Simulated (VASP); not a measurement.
# InSb (F-43m): a series in biaxial strain in the (001) plane

How do the elastic response and the band edges of InSb follow biaxial strain in the (001) plane?

Calculated with VASP 6.6.1; PBEsol; plane waves and PAW (In_d, Sb), in the first sound run; inputs show where later runs differ.

This is a report of a sequence of runs, with most program output left out.

### Step 1. Starting point

The structure is cubic, space group F-43m (No. 216). Conventional cell: a = 6.479 Å, b = 6.479 Å, c = 6.479 Å, α = 90.00°, β = 90.00°, γ = 90.00°. Nearest to In lie 4 Sb at 2.81 Å. Nearest to Sb lie 4 In at 2.81 Å. Farther neighbours are not listed.

As a file:

```
In Sb
1.0
     0.00000    3.23950    3.23950
     3.23950    0.00000    3.23950
     3.23950    3.23950    0.00000
In Sb
1 1
Direct
  0.00000 0.00000 0.00000
  0.25000 0.25000 0.25000
```

### Step 2. Relax the crystal, PBEsol

The series starts from the cell that this level prefers, so that zero strain is near zero stress.

This step took 2 runs in a row; the last is shown.

Level: PBEsol; plane waves and PAW (In_d, Sb).

INCAR

```
SYSTEM = InSb
PREC = Accurate
ENCUT = 450
EDIFF = 1E-07
NELM = 120
ISMEAR = 0
SIGMA = 0.02
LREAL = .FALSE.
ALGO = Normal
GGA = PS
NBANDS = 15
LASPH = .TRUE.
LORBIT = 11
LWAVE = .FALSE.
LCHARG = .FALSE.
KPAR = 24
IBRION = 2
NSW = 40
ISIF = 3
EDIFFG = -0.005
POTIM = 0.4
```

POSCAR

```
InSb
1.0
    0.0000000000      3.2608859947      3.2608859947
    3.2608859947      0.0000000000      3.2608859947
    3.2608859947      3.2608859947      0.0000000000
In Sb
1 1
Direct
    0.0000000000      0.0000000000      0.0000000000
    0.2500000000      0.2500000000      0.2500000000
```

KPOINTS

```
Automatic mesh
0
Gamma
8 8 8
0 0 0
```

The projector-augmented-wave data sets are In_d and Sb (PBE family, release 64).

On the command line:

```sh
$ mpirun -np 24 vasp_std
```

Elapsed: 7.4 s, on 24 MPI ranks of Intel Xeon Platinum 8488C (Sapphire Rapids), shared host; peak memory 4.9 GiB.

Read from the output:

```
energy(sigma→0) of the program : -7.6958 eV
stress, compression positive   : xx, yy, zz 0.00, 0.00, 0.00 GPa
volume                         : 69.348 Å³
ionic steps                    : 1
```

### Step 3. Strain along the normal, PBEsol

One member in full: the plane is strained by -1 %, and the strain along the normal is moved by secant steps until the normal stress is under 0.012 GPa or five steps are spent; the atoms relax at each step.

This step took 2 runs, each at a new trial strain with the atoms of the one before; the last is shown.

Level: PBEsol; plane waves and PAW (In_d, Sb); cell typed or built by script.

Changes to INCAR since step 2:

```diff
@@ -15,7 +15,7 @@
 LCHARG = .FALSE.
-KPAR = 24
-IBRION = 2
-NSW = 40
-ISIF = 3
-EDIFFG = -0.005
-POTIM = 0.4
+KPAR = 6
+IBRION = 1
+NSW = 25
+ISIF = 2
+EDIFFG = -0.004
+POTIM = 0.3
```

POSCAR

```
InSb
1.0
    0.0000000000      3.2282771350      3.2962511410
    3.2282771350      0.0000000000      3.2962511410
    3.2282771350      3.2282771350      0.0000000000
In Sb
1 1
Direct
    0.0000000000      0.0000000000      0.0000000000
    0.2500000000      0.2500000000      0.2500000000
```

KPOINTS is that of step 2.

On the command line:

```sh
$ mpirun -np 6 vasp_std
```

It took 16 s on 6 MPI ranks; peak memory 1.2 GiB.

Read from the output:

| Item | Value |
| --- | --- |
| energy(sigma→0) of the program | -7.6933 eV |
| stress, compression positive | xx, yy, zz 0.60, 0.60, 0.01 GPa |
| ionic steps | 1 |

### Step 4. Band edges, HSE06 with spin-orbit coupling

Short lines in KPOINTS_OPT sample the zone centre along and across the axis, for masses, and the other valleys.

Level: HSE06, spin-orbit coupling; plane waves and PAW (In_d, Sb); cell typed or built by script.

INCAR

```
SYSTEM = InSb
PREC = Accurate
ENCUT = 450
EDIFF = 1E-06
NELM = 100
ISMEAR = 0
SIGMA = 0.02
LREAL = .FALSE.
ALGO = Normal
LHFCALC = .TRUE.
AEXX = 0.25
GGA = PE
HFSCREEN = 0.2
LASPH = .TRUE.
LNONCOLLINEAR = .TRUE.
MAGMOM = 0 0 0 0 0 0
NBANDS = 28
GGA_COMPAT = .FALSE.
LSORBIT = .TRUE.
PRECFOCK = Fast
LWAVE = .FALSE.
LCHARG = .FALSE.
KPAR = 6
```

POSCAR is that of step 3.

KPOINTS

```
Automatic mesh
0
Gamma
4 4 4
0 0 0
```

KPOINTS_OPT

```
Line mode
6
Line-mode
Reciprocal
  0.00000000   0.00000000   0.00000000
  0.02623073   0.02623073   0.00000000

  0.00000000   0.00000000   0.00000000
  0.00000000  -0.02568981  -0.02568981

  0.31000000   0.31000000   0.00000000
  0.50000000   0.50000000   0.00000000

  0.00000000   0.31000000   0.31000000
  0.00000000   0.50000000   0.50000000

  0.45000000   0.45000000   0.45000000
  0.50000000   0.50000000   0.50000000

  0.45000000   0.00000000   0.00000000
  0.50000000   0.00000000   0.00000000

  0.42500000   0.42500000   0.00000000
  0.42500000   0.45068981   0.02568981

  0.50000000   0.50000000   0.50000000
  0.48183456   0.51816544   0.50000000
```

On the command line:

```sh
$ mpirun -np 6 vasp_ncl
```

It took 32 min on 6 MPI ranks; peak memory 2.8 GiB.

Numbers from this step:

```
energy(sigma→0) of the program : -8.4562 eV
```

### Step 5. The table

Hybrid runs start from orbitals of a short PBEsol run, not shown.

The other members went through these steps as far as the tables show, with the same cutoff and, step by step, the same mesh; 29 runs are not shown. The session took 23 core hours (wall time by ranks) on a shared machine.

| in-plane strain (%) | strain along the normal (%) | in-plane stress, tension positive (GPa) | energy above the unstrained row (meV/atom) |
| --- | --- | --- | --- |
| -2.000 | 2.175 | -1.238 | 5.206 |
| -1.000 | 1.085 | -0.596 | 1.248 |
| -0.500 | 0.549 | -0.285 | 0.296 |
| 0 | 0.000 | 0.004 | 0.000 |
| 0.500 | -0.593 | 0.264 | 0.263 |
| 1.000 | -1.144 | 0.542 | 1.121 |
| 2.000 | -2.254 | 1.075 | 4.618 |

Slopes at zero strain, from cubics through all rows: strain ratio -1.124, stress over strain 56 GPa. For a cubic crystal strained in (001) the ratio is −2C₁₂/C₁₁.

Band edges at HSE06 with spin-orbit coupling, counted from the valence-band top at Γ, spin-orbit pairs averaged, with one row partly withheld:

| in-plane strain (%) | gap (eV) | conduction band at Γ (eV) | Δ or X valley along z (eV) | Δ or X valley along x (eV) | L valley along [111] (eV) | L valley along [-111] (eV) | second valence level below the top (eV) | third valence level below the top (eV) |
| --- | --- | --- | --- | --- | --- | --- | --- | --- |
| -2.000 | 0.246 | 0.246 | 1.698 | 1.383 | 0.861 | 0.861 | 0.141 | 0.831 |
| -1.000 | 0.233 | 0.233 | 1.645 | 1.487 | 0.898 | 0.898 | 0.072 | 0.773 |
| -0.500 | ? | ? | 1.617 | 1.538 | 0.911 | 0.911 | 0.037 | 0.750 |
| 0 | 0.213 | 0.213 | 1.588 | 1.588 | 0.921 | 0.921 | 0.000 | 0.729 |
| 0.500 | 0.166 | 0.166 | 1.518 | 1.601 | 0.891 | 0.891 | 0.039 | 0.749 |
| 1.000 | 0.115 | 0.115 | 1.450 | 1.612 | 0.858 | 0.858 | 0.076 | 0.770 |

Conduction masses, in electron masses:

| in-plane strain (%) | conduction mass at Γ, across it | L [111] mass, longitudinal | L [111] mass, transverse along [1-10] |
| --- | --- | --- | --- |
| -2.000 | 0.023 | 1.595 | 0.106 |
| -1.000 | 0.022 | 1.646 | 0.102 |
| -0.500 | 0.021 | 1.664 | 0.100 |
| 0 | 0.021 | 1.683 | 0.099 |
| 0.500 | 0.020 | 1.680 | 0.097 |
| 1.000 | 0.019 | 1.653 | 0.096 |

### Step 6. A fit to the known rows

The quantity to fit is the conduction level at Γ above the mean of the three top valence levels at HSE06 with spin-orbit coupling: 0.570, 0.515, 0.456, 0.428, 0.397 eV in the rows shown.

A least-squares parabola through the 5 rows shown, with e the strain in %: E = − 9.46e-4 e² − 0.05869 e + 0.4569 (eV), r.m.s. residual 6.7e-4 eV.

For the withheld row, e = -0.5, the fit gives 0.4860 eV.

### Step 7. Prediction against calculation

The calculation gives 0.4855 eV, so the prediction is 0.0005 eV too high.

### Step 8. Summary of results

```yaml
ratio_of_normal_to_in_plane_strain: -1.124
biaxial_modulus: 56 GPa
gap_of_the_unstrained_cell_hse06_with_spin_orbit_coupling: 0.21 eV
slope_at_zero_strain_of_the_conduction_level_at_gamma_above_the_mean_of_the_three_top_valence_levels_hse06_with_spin_orbit_coupling: -59 meV per %
error_of_the_predicted_row: 0.5 meV
```

What this shows: As a check, the curvature of the energy gives 54 GPa for the same modulus (energy per volume = M × strain²), 3 % from the slope of the stress. At HSE06 with spin-orbit coupling the lowest conduction valley is Γ throughout, and the gap runs between 0.12 and 0.25 eV. At HSE06 with spin-orbit coupling the gap falls under 0.05 eV in some or all rows, where bands may have changed order, so 1 row at and beyond those points is left out of its table. The gap at PBEsol is under 0.05 eV in some or all rows and is left out; the elastic columns come from such cells and can be uneven. Hole masses are left out throughout, since the top bands are degenerate or cross in many series; of conduction masses, those of the Γ, L and (for Si and Ge under (001) strain) Δ valleys are kept where they change by under an eighth between rows. HSE06 ran on a coarser mesh than the semilocal levels. Δ or X levels are the lowest on their line, refined by a parabola unless they lie at X; the gap is read from all points sampled and can differ from the lowest valley by some meV, or by tens of meV where strain moves the valence top off Γ. Temperature, zero-point motion and excitons are left out.

[Lines on the potential files, build, host, timing and source positions are cut from VASP's logs without a mark.]

[Logs are printed without paths, hosts, clocks, repeated set-up lines and the standing remarks that a program may print on its own settings, such as how far it seeks lower states.]

[Hosts, paths, dates, database ids (printed as entryN), source tags and the programs' standing remarks are cut or masked in the printed files.]

[In band tables of VASP the shares of atoms and orbitals are scaled to a sum of 1 inside the atoms' spheres.]
